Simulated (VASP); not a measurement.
# RbBr in VASP 6.6.1, single-point calculation

INCAR

```
ISMEAR = -1
ALGO = Damped
IBRION = -1
ENCUT = 520
GGA = PE
NBANDS = 15
PREC = Accurate
LWAVE = .FALSE.
LASPH = .TRUE.
TIME = 8
SIGMA = 0.02
NELM = 81
EDIFF = 1E-7
ISIF = 2
LREAL = .FALSE.
LCHARG = .FALSE.
NSW = 0
```

KPOINTS

```
KPOINTS created by Atomic Simulation Environment
0
Gamma
6 6 6
0 0 0
```

POSCAR

```
Rb Br
 1.0000000000000000
     0.0000000000000000    3.8694968645999999    3.8694968645999999
     3.7921069272999999    0.0000000000000000    3.8694968645999999
     3.7921069272999999    3.8694968645999999    0.0000000000000000
 Rb  Br
   1   1
Cartesian
  0.0000000000000000  0.0000000000000000  0.0000000000000000
  1.8960534636499999  1.9347484322999995  1.9347484322999995
```

The recommended PBE PAW datasets give the neutral cell 16 valence electrons.

Command

```
mpirun -np 1 vasp_std
```

OSZICAR

```
N       E                     dE             d eps       ncg     rms           ort
DAV:   1     0.165524265742E+03    0.16552E+03   -0.61527E+03   450   0.917E+02
DAV:   2     0.376507883676E+02   -0.12787E+03   -0.11349E+03   450   0.210E+02
DAV:   3     0.312811284396E+01   -0.34523E+02   -0.31515E+02   450   0.119E+02
DAV:   4    -0.415733671547E+01   -0.72854E+01   -0.71120E+01   450   0.592E+01
DAV:   5    -0.577477860294E+01   -0.16174E+01   -0.15865E+01   450   0.249E+01
SDA:   6    -0.528797044281E+01    0.48681E+00   -0.14063E+02   450   0.176E+01   0.000E+00
DMP:   7     0.831426050359E+02    0.88431E+02   -0.21863E+04   450   0.267E+03  -0.191E+02
DMP:   8     0.565920164179E+03    0.48278E+03   -0.11233E+05   450   0.138E+04  -0.648E+02
DMP:   9     0.544035238411E+03   -0.21885E+02   -0.14895E+05   450   0.184E+04  -0.770E+02
DMP:  10     0.940338695958E+03    0.39630E+03   -0.22369E+05   450   0.276E+04  -0.109E+03
...
DMP:  73     0.219377693544E+03   -0.31553E+02   -0.30053E+03   450   0.317E+02  -0.176E+02
DMP:  74     0.288159729510E+03    0.68782E+02   -0.68914E+03   450   0.763E+02  -0.296E+02
DMP:  75     0.213736651676E+03   -0.74423E+02   -0.34001E+03   450   0.369E+02  -0.167E+02
DMP:  76     0.269294755471E+03    0.55558E+02   -0.79788E+03   450   0.890E+02  -0.323E+02
DMP:  77     0.217452474309E+03   -0.51842E+02   -0.39253E+03   450   0.434E+02  -0.171E+02
DMP:  78     0.248687796753E+03    0.31235E+02   -0.53295E+03   450   0.570E+02  -0.287E+02
DMP:  79     0.250577749250E+03    0.18900E+01   -0.46307E+03   450   0.508E+02  -0.213E+02
DMP:  80     0.239679755065E+03   -0.10898E+02   -0.48498E+03   450   0.509E+02  -0.293E+02
DMP:  81     0.249406395767E+03    0.97266E+01   -0.51862E+03   450   0.568E+02  -0.242E+02
   1 F= 0.24940640E+03 E0= 0.24940640E+03  d E =0.000000E+00
```

Standard output (part)

```
POSCAR found type information on POSCAR RbBr
 POSCAR found :  2 types and       2 ions
 LDA part: xc-table for (Slater+PW92), standard interpolation
 POSCAR, INCAR and KPOINTS ok, starting setup
 WAVECAR not read
 entering main loop
 final diagonalization occupied
|     The electronic self-consistency was not achieved in the given           |
|     number of steps (NELM). The forces and other quantities evaluated       |
|     might not be reliable so examine the results carefully. If you find     |
|     spurious results, we suggest increasing NELM, if you were close to      |
|     convergence or switching to a different ALGO or adjusting the           |
|     density mixing parameters otherwise.                                    |
```

It didn't converge.

What is wrong with this input?

Damping step far too long. It didn't converge.

Timing: the VASP run behind this (2 atoms in its input) lasted 2.5 min of wall time on one MPI rank of Intel Xeon Platinum 8488C. The host was shared, so the time is rough.
